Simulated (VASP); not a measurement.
Method: LDA (Ceperley-Alder, Perdew-Zunger), VASP's LDA PAW potentials (set 64) (plane waves; VASP 6.6.1).

Input for VASP

KPOINTS:
```
Automatic mesh
0
Gamma
6 8 8
0 0 0
```

**KPOINTS_OPT**
```
k-points along high-symmetry lines
15
Line-mode
Reciprocal
  0.000000   0.000000   0.000000 ! GAMMA
  0.500000   0.500000   0.000000 ! S

  0.000000   0.000000   0.000000 ! GAMMA
  0.000000   0.000000   0.500000 ! Z

  0.000000   0.000000   0.000000 ! GAMMA
  0.500000   0.000000   0.000000 ! X

  0.000000   0.000000   0.000000 ! GAMMA
  0.000000   0.500000   0.000000 ! Y

  0.000000   0.000000   0.000000 ! GAMMA
  0.500000   0.000000   0.500000 ! U

  0.000000   0.000000   0.000000 ! GAMMA
  0.000000   0.500000   0.500000 ! T

  0.500000   0.500000   0.000000 ! S
  0.500000   0.500000   0.500000 ! R

  0.000000   0.000000   0.500000 ! Z
  0.500000   0.500000   0.500000 ! R
```

### POSCAR
```
Ge
1
    5.7807232582     0.0000000000     0.0000000000
    0.0000000000     4.0960914318     0.0000000000
    0.0000000000     0.0000000000     3.9304374089
Ge
4
Direct
  0.9973470154   0.0000000000   0.0000000000
  0.2526529846   0.0000000000   0.5000000000
  0.4973470154   0.5000000000   0.5000000000
  0.7526529846   0.5000000000   0.0000000000
```

INCAR:
```
SYSTEM  =  Ge
PREC  =  Accurate; ENCUT  =  400; LREAL  =  .FALSE.
LASPH  =  .TRUE.
EDIFF  =  1E-6; NELM  =  100; ALGO  =  Normal
LMAXMIX  =  4
ISMEAR  =  1; SIGMA  =  0.1
ISIF  =  2
LWAVE  =  .TRUE.; LCHARG  =  .FALSE.; LORBIT  =  11
```

POTCAR, in this order: Ge_d (LDA.64 set). Program: vasp_std.

Output

### OSZICAR
```
       N       E                     dE             d eps       ncg     rms          rms(c)
DAV:   1     0.453258421073E+03    0.45326E+03   -0.25543E+04  7322   0.400E+03
DAV:   2     0.555872130069E+02   -0.39767E+03   -0.39206E+03  6624   0.757E+02
DAV:   3    -0.175554509474E+02   -0.73143E+02   -0.72452E+02  7629   0.202E+02
DAV:   4    -0.209582455233E+02   -0.34028E+01   -0.33976E+01  7311   0.528E+01
DAV:   5    -0.210291605586E+02   -0.70915E-01   -0.70901E-01  7838   0.826E+00    0.448E+00
DAV:   6    -0.208160946104E+02    0.21307E+00   -0.10562E-01  7498   0.234E+00    0.257E+00
DAV:   7    -0.207059397984E+02    0.11015E+00   -0.18510E-01  6980   0.242E+00    0.186E-01
DAV:   8    -0.207074436391E+02   -0.15038E-02   -0.13889E-02  7869   0.110E+00    0.898E-02
DAV:   9    -0.207075695247E+02   -0.12589E-03   -0.35257E-04  7853   0.124E-01    0.328E-02
DAV:  10    -0.207075688241E+02    0.70056E-06   -0.24592E-05  8168   0.526E-02    0.130E-02
DAV:  11    -0.207075690578E+02   -0.23365E-06   -0.57849E-06  5776   0.219E-02
   1 F= -.20707569E+02 E0= -.20707639E+02  d E =0.208889E-03
       N       E                     dE             ncg
       N       E                     dE             ncg
```

File OUTCAR:
```
------------------------ aborting loop because EDIFF is reached ----------------------------------------
  FORCE on cell =-STRESS in cart. coord.  units (eV):
  Direction    XX          YY          ZZ          XY          YZ          ZX
  --------------------------------------------------------------------------------------
  Total       -2.4157389     -2.8560566     -0.1761392      0.0000000      0.0000000      0.0000000
  in kB      -41.5879840    -49.1682432     -3.0323117      0.0000000      0.0000000      0.0000000
  external PRESSURE =     -31.2628463 kB  Pullay stress =       0.0000000 kB
  volume of cell :       93.07
      direct lattice vectors                 reciprocal lattice vectors
     5.780723258  0.000000000  0.000000000     0.172988734  0.000000000  0.000000000
     0.000000000  4.096091432  0.000000000     0.000000000  0.244135175  0.000000000
     0.000000000  0.000000000  3.930437409     0.000000000  0.000000000  0.254424609
 POSITION                                       TOTAL-FORCE (eV/Angst)
 -----------------------------------------------------------------------------------
      5.76539      0.00000      0.00000        -0.004842     -0.000000     -0.000000
      1.46052      0.00000      1.96522         0.004842      0.000000      0.000000
      2.87503      2.04805      1.96522        -0.004842     -0.000000     -0.000000
      4.35088      2.04805      0.00000         0.004842      0.000000      0.000000
 -----------------------------------------------------------------------------------
    total drift:                               -0.000000      0.000000     -0.000000
  FREE ENERGIE OF THE ION-ELECTRON SYSTEM (eV)
  ---------------------------------------------------
  free  energy   TOTEN  =       -20.7075690578 eV

  energy  without entropy=      -20.7077779472  energy(sigma->0) =      -20.70763869

 total charge

# of ion       s       p       d       tot
------------------------------------------
    1        1.146   1.233  10.018  12.397
    2        1.146   1.233  10.018  12.397
    3        1.146   1.233  10.018  12.397
    4        1.146   1.233  10.018  12.397
--------------------------------------------------
tot          4.583   4.931  40.072  49.587
```
(Selected blocks of OUTCAR.)

The material is Ge in the diamond structure. This is a bulk cell without vacuum, strained as in an epitaxial (110) film: the in-plane axes a and b are held at +3 % each, and c is the film normal. The cell is body-centred and holds two primitive cells, so bands along the path in KPOINTS_OPT are folded.
